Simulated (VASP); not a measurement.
# TaSeS in VASP: a series of runs

One slab, TaSeS, is run at these levels: PBE+D3(BJ); tasks: single point.

Program: VASP 6.6.1. These are calculated values, not measurements. Logs are shortened: lines on timing, memory, paths and dates and some standing lists are left out, and cuts for length are marked.

### Step 1. The slab as given

The cell holds a slab with vacuum, 3 atoms: a = 3.421 Å, b = 3.421 Å, c = 32.000 Å, α = 90.00°, β = 90.00°, γ = 120.00°.

The cell was built by a generator and needn't be a form met in nature.

### Step 2. Single point, PBE+D3(BJ)

The input, INCAR:

```
PREC = Accurate
ENCUT = 520
EDIFF = 1E-6
ISMEAR = 0
SIGMA = 0.1
LREAL = F
LASPH = T
NELM = 100
ALGO = Fast
ISIF = 2
LWAVE = F
LCHARG = F
LDIPOL = T
IDIPOL = 3
DIPOL = 0.5 0.5 0.500
GGA = PE
IVDW = 12
NBANDS = 18
```

The input, KPOINTS:

```
Automatic mesh
0
Gamma
  6 6 1
```

The input, POSCAR:

```
TaSeS
1.0
    3.4206602080      0.0000000000      0.0000000000
   -1.7103301040      2.9623786379      0.0000000000
    0.0000000000      0.0000000000     32.0000000000
Ta S Se
1 1 1
Direct
    0.0000000000      0.0000000000      0.5020713719
    0.3333333333      0.6666666667      0.5485714099
    0.6666666667      0.3333333333      0.4493572182
```

Potentials or basis: VASP PAW PBE potentials, release 64 (Ta_pv, S, Se).

Started as:

```
$ cat potpaw_PBE.64/Ta_pv/POTCAR potpaw_PBE.64/S/POTCAR potpaw_PBE.64/Se/POTCAR > POTCAR
$ mpirun -np 1 vasp_std > vasp.out
```

OUTCAR:

```text
PREC = Accurate
   ENCUT = 520
   EDIFF = 1E-6
   ISMEAR = 0
   LREAL = F
   LASPH = T
   NELM = 100
   ISIF = 2
   GGA = PE
   IVDW = 12
 IVDW          = 12

 ion  position               nearest neighbor table
   1  0.000  0.000  0.502-   2 2.47   2 2.47   2 2.47   3 2.60   3 2.60   3 2.60
   2  0.333  0.667  0.549-   1 2.47   1 2.47   1 2.47
   3  0.667  0.333  0.449-   1 2.60   1 2.60   1 2.60

  LATTYP: Found a hexagonal cell.
 ALAT       =     3.4206602080
 C/A-ratio  =     9.3549192420

  Lattice vectors:

 A1 = (   3.4206602080,   0.0000000000,   0.0000000000)
 A2 = (  -1.7103301040,   2.9623786379,   0.0000000000)
 A3 = (   0.0000000000,   0.0000000000,  32.0000000000)

Analysis of symmetry for initial positions (statically):
=====================================================================
 Subroutine PRICEL returns:
 Original cell was already a primitive cell.

 Routine SETGRP: Setting up the symmetry group for a
 hexagonal supercell.

 Subroutine GETGRP returns: Found  6 space group operations
 (whereof  6 operations were pure point group operations)
 out of a pool of 24 trial point group operations.

The static configuration has the point symmetry C_3v.

Analysis of symmetry for dynamics (positions and initial velocities):
=====================================================================
 Subroutine PRICEL returns:
 Original cell was already a primitive cell.

 Routine SETGRP: Setting up the symmetry group for a
 hexagonal supercell.

 Subroutine GETGRP returns: Found  6 space group operations
 (whereof  6 operations were pure point group operations)
 out of a pool of 24 trial point group operations.

The dynamic configuration has the point symmetry C_3v.

 Subroutine INISYM returns: Found  6 space group operations
 (whereof  6 operations are pure point group operations),
 and found     1 'primitive' translations

----------------------------------------------------------------------------------------

                                     Primitive cell

  volume of cell :     324.2653

  direct lattice vectors                    reciprocal lattice vectors
     3.420660208  0.000000000  0.000000000     0.292341226  0.168783286  0.000000000
    -1.710330104  2.962378638  0.000000000     0.000000000  0.337566571  0.000000000
     0.000000000  0.000000000 32.000000000     0.000000000  0.000000000  0.031250000

  length of vectors
     3.420660208  3.420660208 32.000000000     0.337566571  0.337566571  0.031250000

  position of ions in fractional coordinates (direct lattice)
[... 71 lines left out ...]
   POTIM  = 0.5000    time-step for ionic-motion
   TEBEG  =    0.0;   TEEND  =   0.0 temperature during run
   PSTRESS=    0.0 pullay stress
   NELECT =      23.0000    total number of electrons
   NUPDOWN=      -1.0000    fix difference up-down
   EMIN   =  10.00;   EMAX   =-10.00  energy-range for DOS
   EFERMI =   0.00;   METHOD = LEGACY
   ISMEAR =     0;   SIGMA  =   0.10  broadening in eV -4-tet -1-fermi 0-gaus
   EFERMI_NEDOS =   21; number of points for ismear=-14 and -15
   IALGO  =     68    algorithm
   IMIX   =      4    mixing-type and parameters
     AMIX     =   0.40;   BMIX     =  1.00
     AMIX_MAG =   1.60;   BMIX_MAG =  1.00
  volume/ion in A,a.u.               =     108.09       729.42
  Fermi-wavevector in a.u.,A,eV,Ry     =   0.677668  1.280608  6.248266  0.459235
  Thomas-Fermi vector in A             =   1.755345
   LORBIT       =      0    0 simple, 1 ext, 2 COOP (PROOUT), +10 PAW based schemes
   GGA     = PE    functional components
   LHFCALC =     F    Hartree Fock is set to
   AEXX    =    0.0000 exact exchange contribution
   IVDW    =    12    specifies the selected vdW correction
   LEPSILON=     F    determine dielectric tensor
   LRPA    =     F    only Hartree local field effects (RPA)
 non-spin polarized calculation
 RMM-DIIS sequential band-by-band and
 Gauss-broadening in eV      SIGMA  =   0.10
  energy-cutoff  :      520.00
  volume of cell :      324.27
 maximum number of plane-waves:      8777
 NGX is ok and might be reduce to    28
   NGX = 13   NGY = 13   NGZ =119

 number of electron      23.0000002 magnetization

 dipolmoment           0.000000      0.000000      0.023476 electrons x Angstroem

 Free energy of the ion-electron system (eV)
  ---------------------------------------------------
  ext. energy  EPLUGINS =         0.00000000
  ---------------------------------------------------
  free energy    TOTEN  =       -22.11161466 eV

  energy without entropy =      -22.09466244  energy(sigma->0) =      -22.10313855

 E-fermi :  -2.7894     XC(G=0):  -2.3394

 val. band max:       -2.9956669669   @ k =   0.1667   0.0000   0.0000
 cond. band min:      -2.7562310679   @ k =   0.0000   0.0000   0.0000
 fundamental gap:      0.2394358990
 Fermi energy:        -2.7894497158

 k-point     1 :       0.0000    0.0000    0.0000
  band No.  band energies     occupation
      1     -38.2159      2.00000
      2     -38.2159      2.00000
      3     -38.1933      2.00000
      4     -17.6167      2.00000
      5     -16.3023      2.00000
      6      -9.0445      2.00000
[... 124 lines left out ...]
      5     -15.7301      2.00000
      6      -8.2423      2.00000
[... 10 lines left out ...]
     17       3.0152      0.00000
     18       5.3361      0.00000

------------------------ aborting loop because EDIFF is reached ----------------------------------------

 vacuum level on the upper side and lower side of the slab       (xc-potential included)         0.199        -0.213

 Edisp (eV)   -0.88919

 E8    (eV) :    -0.4178

  FORCE on cell =-STRESS in cart. coord.  units (eV):
  Direction    XX          YY          ZZ          XY          YZ          ZX
  --------------------------------------------------------------------------------------
  -------------------------------------------------------------------------------------
  Total       0.01700     0.01700     0.05784    -0.00000    -0.00000    -0.00000
  in kB       0.08397     0.08397     0.28579    -0.00000    -0.00000    -0.00000
  external pressure =        0.15 kB  Pullay stress =        0.00 kB

 VOLUME and BASIS-vectors are now :
 -----------------------------------------------------------------------------
  energy-cutoff  :      520.00
  volume of cell :      324.27
      direct lattice vectors                 reciprocal lattice vectors
     3.420660208  0.000000000  0.000000000     0.292341226  0.168783286  0.000000000
    -1.710330104  2.962378638  0.000000000     0.000000000  0.337566571  0.000000000
     0.000000000  0.000000000 32.000000000     0.000000000  0.000000000  0.031250000

 POSITION                                       TOTAL-FORCE (eV/Angst)
 -----------------------------------------------------------------------------------
      0.00000      0.00000     16.06628         0.000000     -0.000000      0.030744
     -0.00000      1.97492     17.55429         0.000000      0.000000      0.006761
      1.71033      0.98746     14.37943        -0.000000     -0.000000     -0.037505
 -----------------------------------------------------------------------------------
    total drift:                                0.000000     -0.000000     -0.000294

  FREE ENERGIE OF THE ION-ELECTRON SYSTEM (eV)
  ---------------------------------------------------
  free  energy   TOTEN  =       -23.0008074974 eV

  energy  without entropy=      -22.9838552751  energy(sigma->0) =      -22.99233139

 vacuum level on the upper side and lower side of the slab         2.095         1.676
```

It took 1.7 min on 1 thread of Intel Xeon Platinum 8488C (Sapphire Rapids), shared host; peak memory 0.48 GiB.

Results:

* Free energy: -23.0008 eV
* Largest force: 0.038 eV/Å
* Band gap on the k mesh: none (metal or under the smearing width)
* Dispersion energy per atom: -0.296 eV

Forces on the atoms (eV/Å):
```
Ta   0.000  0.000  0.031
S    0.000  0.000  0.007
Se   0.000  0.000 -0.038
```

Levels at points of the mesh, in eV from the Fermi level:
| k point | band 7 | band 8 | band 9 | band 10 | band 11 | band 12 | band 13 | band 14 | band 15 | band 16 |
| --- | --- | --- | --- | --- | --- | --- | --- | --- | --- | --- |
| (0.00, 0.00, 0.00) | -3.72 | -3.72 | -2.73 | -0.44 | -0.44 | 0.03 | 0.03 | 0.21 | 3.81 | 3.89 |
| (0.50, 0.00, 0.00) | -4.92 | -4.31 | -3.79 | -2.89 | -1.79 | -1.18 | 2.21 | 2.72 | 4.11 | 4.32 |

The run has no spin-orbit coupling, so splittings on Ta are missing.

### Step 3. Single point, PBE+D3(BJ)

This run uses another cell than the first one, of 135.02 Å³/atom, 1.249 times its volume.

The input, INCAR:

```
SYSTEM = TaSeS
  PREC = Accurate
  ENCUT = 520
  EDIFF = 1E-6
  ISMEAR = 0
  SIGMA = 0.1
  LREAL = .False.
  LASPH = .True.
  NELM = 100
  ALGO = Normal
  ISIF = 2
  LWAVE = .False.
  LCHARG = .False.
  LDIPOL = .True.
  IDIPOL = 3
  DIPOL = 0.5 0.5 0.500
  GGA = PE
  IVDW = 12
  NBANDS = 18
```

The input, KPOINTS:

```
Automatic mesh
0
Gamma
  6 6 1
  0 0 0
```

The input, POSCAR:

```
TaSeS
1.0
    3.8231232000      0.0000000000      0.0000000000
   -1.9115616000      3.3109218130      0.0000000000
    0.0000000000      0.0000000000     32.0000000000
Ta S Se
1 1 1
Direct
    0.0000000000      0.0000000000      0.5000000000
    0.3333333333      0.6666666667      0.5506660036
    0.6666666667      0.3333333333      0.4493339964
```

Potentials or basis: VASP PAW PBE potentials, release 64 (Ta_pv, S, Se).

Started as:

```
$ cat potpaw_PBE.64/Ta_pv/POTCAR potpaw_PBE.64/S/POTCAR potpaw_PBE.64/Se/POTCAR > POTCAR
$ mpirun -np 1 vasp_std > vasp.out
```

It took 82 s on 1 thread of Intel Xeon Platinum 8488C (Sapphire Rapids), shared host; peak memory 0.47 GiB.

It converged, with:

* Free energy: -21.7240 eV
* Largest force: 2.672 eV/Å
* Band gap on the k mesh: none (metal or under the smearing width)
* Dispersion energy per atom: -0.232 eV

Forces on the atoms (eV/Å):
```
Ta   0.000  0.000  1.309
S    0.000  0.000 -2.672
Se   0.000  0.000  1.363
```

Levels at points of the mesh, in eV from the Fermi level:
```tsv
k point	band 8	band 9	band 10	band 11	band 12	band 13	band 14	band 15	band 16	band 17
(0.00, 0.00, 0.00)	-3.28	-1.97	-1.02	-1.02	-0.10	-0.10	0.31	2.90	2.90	3.11
(0.50, 0.00, 0.00)	-3.33	-3.22	-2.43	-2.01	-0.68	1.11	1.33	3.15	3.59	3.95
```

The run has no spin-orbit coupling, so splittings on Ta are missing.

### Step 4. Single point, PBE+D3(BJ) (the lower layer alone in the bilayer's cell)

The input, INCAR:

```
SYSTEM = TaSeS
PREC     = Accurate       ! precision mode
ENCUT    = 520            ! plane-wave cutoff, eV
EDIFF    = 1E-7           ! SCF threshold, eV
ISMEAR   = 0              ! smearing method
SIGMA    = 0.1            ! smearing width, eV
LREAL    = .False.        ! projectors in reciprocal space
LASPH    = .True.         ! aspherical terms in the spheres
NELM     = 100            ! most SCF steps
ALGO     = Normal         ! electronic algorithm
ISIF     = 2              ! what is computed and relaxed
LWAVE    = .False.        ! write WAVECAR
LCHARG   = .True.         ! write CHGCAR
LDIPOL   = .True.       
IDIPOL   = 3            
DIPOL    = 0.5 0.5 0.257
GGA      = PE             ! functional
IVDW     = 12             ! dispersion correction
LELF     = .True.         ! ELF
LVHAR    = .True.       
LVACPOTAV= .True.       
NBANDS   = 18             ! bands
```

The input, KPOINTS:

```
regular mesh
0
Gamma
  12 12 1
  0 0 0
```

The input, POSCAR:

```
TaSeS
1.0
    3.4014425588      0.0000000000      0.0000000000
   -1.7007212794      2.9457356654      0.0000000000
    0.0000000000      0.0000000000     23.9034007118
Ta S Se
1 1 1
Direct
    0.0000000000      0.0000000000      0.2595881644
    0.3333333333      0.6666666667      0.3222010311
    0.6666666667      0.3333333333      0.1882577318
```

Started as:

```
$ cat potpaw_PBE.64/Ta_pv/POTCAR potpaw_PBE.64/S/POTCAR potpaw_PBE.64/Se/POTCAR > POTCAR
$ mpirun -np 1 vasp_std > vasp.out
```

It took 2.7 min on 1 thread of Intel Xeon Platinum 8488C (Sapphire Rapids), shared host; peak memory 0.42 GiB.

Results (log left out):

- Free energy: -23.0497 eV
- Largest force: 0.031 eV/Å
- Band gap on the k mesh: none (metal or under the smearing width)
- Dispersion energy per atom: -0.299 eV
- Work function of the upper face: 4.97 eV
- Work function of the lower face: 4.57 eV

Forces on the atoms (eV/Å):
```
Ta   0.000  0.000 -0.031
S    0.000  0.000  0.020
Se   0.000  0.000  0.011
```

Levels at points of the mesh, in eV from the Fermi level:
```csv
k point,band 7,band 8,band 9,band 10,band 11,band 12,band 13,band 14,band 15,band 16
"(0.00, 0.00, 0.00)",-3.57,-3.57,-2.70,-0.28,-0.28,0.15,0.15,0.23,3.91,3.97
"(0.50, 0.00, 0.00)",-4.87,-4.26,-3.68,-2.82,-1.65,-1.15,2.38,2.89,4.17,4.39
```

### Step 5. Overview

```csv
cell,k mesh,gap on the mesh (eV),largest force (eV/Å)
"P3m1, 108.09 Å³/atom",6 × 6 × 1,none,0.04
"P3m1, 135.02 Å³/atom",6 × 6 × 1,none,2.67
the lower layer alone in the bilayer's cell,12 × 12 × 1,none,0.03
```

Alike in all rows: task single point; level PBE+D3(BJ); potentials or basis VASP PAW PBE potentials, release 64 (Ta_pv, S, Se); no spin polarisation; cutoff (eV) 520; smearing gaussian 0.1 eV.

Absolute energies hang on the potentials; compare differences alone.
